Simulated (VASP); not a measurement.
These are PBE GGA, VASP's PBE PAW potentials (set 64) (plane waves; VASP) values and carry that method's errors.

The input files of a VASP run:

**KPOINTS**
```
kpoints
0
gamma
3 3 3
```

**INCAR**
```
SYSTEM = Al5In3As8
PREC = Accurate
ENCUT = 400
EDIFF = 1E-6
NELM = 100
ALGO = Normal
LREAL = Auto
LASPH = .TRUE.
ISMEAR = 0
SIGMA = 0.05
GGA = PE
LMAXMIX = 4
LWAVE = .FALSE.
LCHARG = .FALSE.
IBRION = 2
ISIF = 3
NSW = 60
EDIFFG = -0.02
```

### POSCAR
```
Al5In3As8
1
   -0.0047150902     5.8991254330     5.8991254330
    5.8944103428     0.0000000000     5.8944103428
    5.8944103428     5.8944103428     0.0000000000
Al As In
5 8 3
Direct
  0.0003401364   0.9997914986   0.9997914986
  0.0003401364   0.9997914986   0.5000768665
  0.0003401364   0.5000768665   0.9997914986
  0.0011856992   0.4996047669   0.4996047669
  0.5001149806   0.9999616731   0.9999616731
  0.1252821537   0.1249059488   0.1249059488
  0.1090120855   0.1305223084   0.6302328030
  0.1090120855   0.6302328030   0.1305223084
  0.1090120855   0.6302328030   0.6302328030
  0.6359473060   0.1139852831   0.1139852831
  0.6359473060   0.1139852831   0.6360821279
  0.6359473060   0.6360821279   0.1139852831
  0.6422305353   0.6192564882   0.6192564882
  0.4984293491   0.0020697622   0.4997504444
  0.4984293491   0.4997504444   0.0020697622
  0.4984293491   0.4997504444   0.4997504444
```

POTCAR, in this order: Al As In_d (PBE.64 set). Program: vasp_std.

The run wrote:

File OSZICAR:
```
       N       E                     dE             d eps       ncg     rms          rms(c)
DAV:   1     0.619051445341E+03    0.61905E+03   -0.32550E+04   672   0.127E+03
DAV:   2     0.154128670204E+02   -0.60364E+03   -0.58148E+03   712   0.320E+02
DAV:   3    -0.676531078602E+02   -0.83066E+02   -0.80863E+02   880   0.136E+02
DAV:   4    -0.714046010111E+02   -0.37515E+01   -0.37332E+01   776   0.312E+01
DAV:   5    -0.716074961350E+02   -0.20290E+00   -0.20265E+00  1048   0.700E+00    0.107E+01
DAV:   6    -0.697987602554E+02    0.18087E+01   -0.38094E+00   936   0.145E+01    0.619E+00
DAV:   7    -0.696181068617E+02    0.18065E+00   -0.20023E+00   944   0.493E+00    0.193E+00
DAV:   8    -0.696125006826E+02    0.56062E-02   -0.17120E-01   968   0.279E+00    0.118E+00
DAV:   9    -0.696187827105E+02   -0.62820E-02   -0.20859E-02   928   0.111E+00    0.297E-01
DAV:  10    -0.696193344135E+02   -0.55170E-03   -0.37723E-03  1048   0.485E-01    0.233E-01
DAV:  11    -0.696198685527E+02   -0.53414E-03   -0.15199E-03   784   0.159E-01    0.165E-01
DAV:  12    -0.696198743857E+02   -0.58330E-05   -0.11531E-04   784   0.551E-02    0.545E-02
DAV:  13    -0.696198767954E+02   -0.24097E-05   -0.96536E-06   896   0.121E-02    0.354E-02
DAV:  14    -0.696198798630E+02   -0.30675E-05   -0.71667E-06   720   0.138E-02    0.199E-02
DAV:  15    -0.696198801904E+02   -0.32737E-06   -0.15779E-06   512   0.548E-03
   1 F= -.69619880E+02 E0= -.69619880E+02  d E =-.696199E+02
       N       E                     dE             d eps       ncg     rms          rms(c)
DAV:   1    -0.696199408797E+02   -0.61017E-04   -0.51044E-02   896   0.862E-01    0.105E-01
DAV:   2    -0.696200866644E+02   -0.14578E-03   -0.23424E-03   936   0.241E-01    0.354E-02
DAV:   3    -0.696200761401E+02    0.10524E-04   -0.19036E-04  1088   0.930E-02    0.294E-02
DAV:   4    -0.696200709465E+02    0.51936E-05   -0.74431E-06   760   0.162E-02    0.136E-02
DAV:   5    -0.696200676515E+02    0.32950E-05   -0.36942E-06   640   0.181E-02    0.235E-03
DAV:   6    -0.696200675156E+02    0.13591E-06   -0.11845E-06   456   0.710E-03
   2 F= -.69620068E+02 E0= -.69620068E+02  d E =-.187325E-03
```

OUTCAR:
```
------------------------ aborting loop because EDIFF is reached ----------------------------------------
  FORCE on cell =-STRESS in cart. coord.  units (eV):
  Direction    XX          YY          ZZ          XY          YZ          ZX
  --------------------------------------------------------------------------------------
  Total       -0.0168499     -0.0168499     -0.0168499     -0.0006685      0.0006685     -0.0006685
  in kB       -0.0658039     -0.0658039     -0.0658039     -0.0026106      0.0026106     -0.0026106
  external PRESSURE =      -0.0658039 kB  Pullay stress =       0.0000000 kB
  volume of cell :      410.26
      direct lattice vectors                 reciprocal lattice vectors
    -0.003948207  5.899580259  5.899580259    -0.084723442  0.084723442  0.084723442
     5.895632052  0.000000000  5.895632052     0.084780180 -0.084780180  0.084836918
     5.895632052  5.895632052 -0.000000000     0.084780180  0.084836918 -0.084780180
 POSITION                                       TOTAL-FORCE (eV/Angst)
 -----------------------------------------------------------------------------------
     11.78927      5.89668      5.89668         0.003219      0.002634      0.002634
      8.84240      2.94981      5.89668        -0.002634     -0.003219      0.002634
      8.84240      5.89668      2.94981        -0.002634      0.002634     -0.003219
      5.89113      2.95232      2.95232         0.001144     -0.001144     -0.001144
     -0.00183      2.94964      2.94964         0.004201     -0.004201     -0.004201
      1.47232      1.47549      1.47549         0.002028     -0.002028     -0.002028
      4.48464      4.35881      1.41250        -0.000622      0.000622     -0.001518
      4.48464      1.41250      4.35881        -0.000622     -0.001518      0.000622
      7.43095      4.35881      4.35881         0.001518      0.000622      0.000622
      1.34110      4.42406      4.42406        -0.001610     -0.000568     -0.000568
      4.41939      7.50235      4.42406         0.000568      0.001610     -0.000568
      4.41939      4.42406      7.50235         0.000568     -0.000568      0.001610
      7.29985      7.43923      7.43923         0.000948     -0.000948     -0.000948
      2.95574      5.88771      2.95148        -0.006896      0.006896     -0.007722
      2.95574      2.95148      5.88771        -0.006896     -0.007722      0.006896
      5.89196      5.88771      5.88771         0.007722      0.006896      0.006896
 -----------------------------------------------------------------------------------
    total drift:                                0.002705     -0.002693     -0.002696
  FREE ENERGIE OF THE ION-ELECTRON SYSTEM (eV)
  ---------------------------------------------------
  free  energy   TOTEN  =       -69.6200675156 eV

  energy  without entropy=      -69.6200675156  energy(sigma->0) =      -69.62006752

 reached required accuracy - stopping structural energy minimisation
```
(Selected blocks of OUTCAR.)

CONTCAR:
```
Al5In3As8
   1.00000000000000
    -0.0039482072230630    5.8995802590418620    5.8995802590418620
     5.8956320518187972    0.0000000000000000    5.8956320518187972
     5.8956320518187972    5.8956320518187972   -0.0000000000000000
  Al              As              In
     5     8     3
Direct
     0.0003463557436924    0.9998307609212901    0.9998307609212901
     0.0003463557436924    0.9998307609212901    0.4999921225137222
     0.0003463557436924    0.4999921225137222    0.9998307609212901
     0.0011440877871841    0.4996186373709380    0.4996186373709380
     0.4999625019272563    0.0000124993242521    0.0000124993242521
     0.1252775055946893    0.1249074981684351    0.1249074981684351
     0.1090110385260032    0.1305005510446208    0.6302442051646870
     0.1090110385260032    0.6302442051646870    0.1305005510446208
     0.1090110385260032    0.6302442051646870    0.6302442051646870
     0.6360199495789838    0.1139495893551215    0.1139495893551215
     0.6360199495789838    0.1139495893551215    0.6360808718107679
     0.6360199495789838    0.6360808718107679    0.1139495893551215
     0.6420846861675163    0.6193051045774963    0.6193051045774963
     0.4984663955924350    0.0018221002711535    0.4998557521182067
     0.4984663955924350    0.4998557521182067    0.0018221002711535
     0.4984663955924350    0.4998557521182067    0.4998557521182067
```
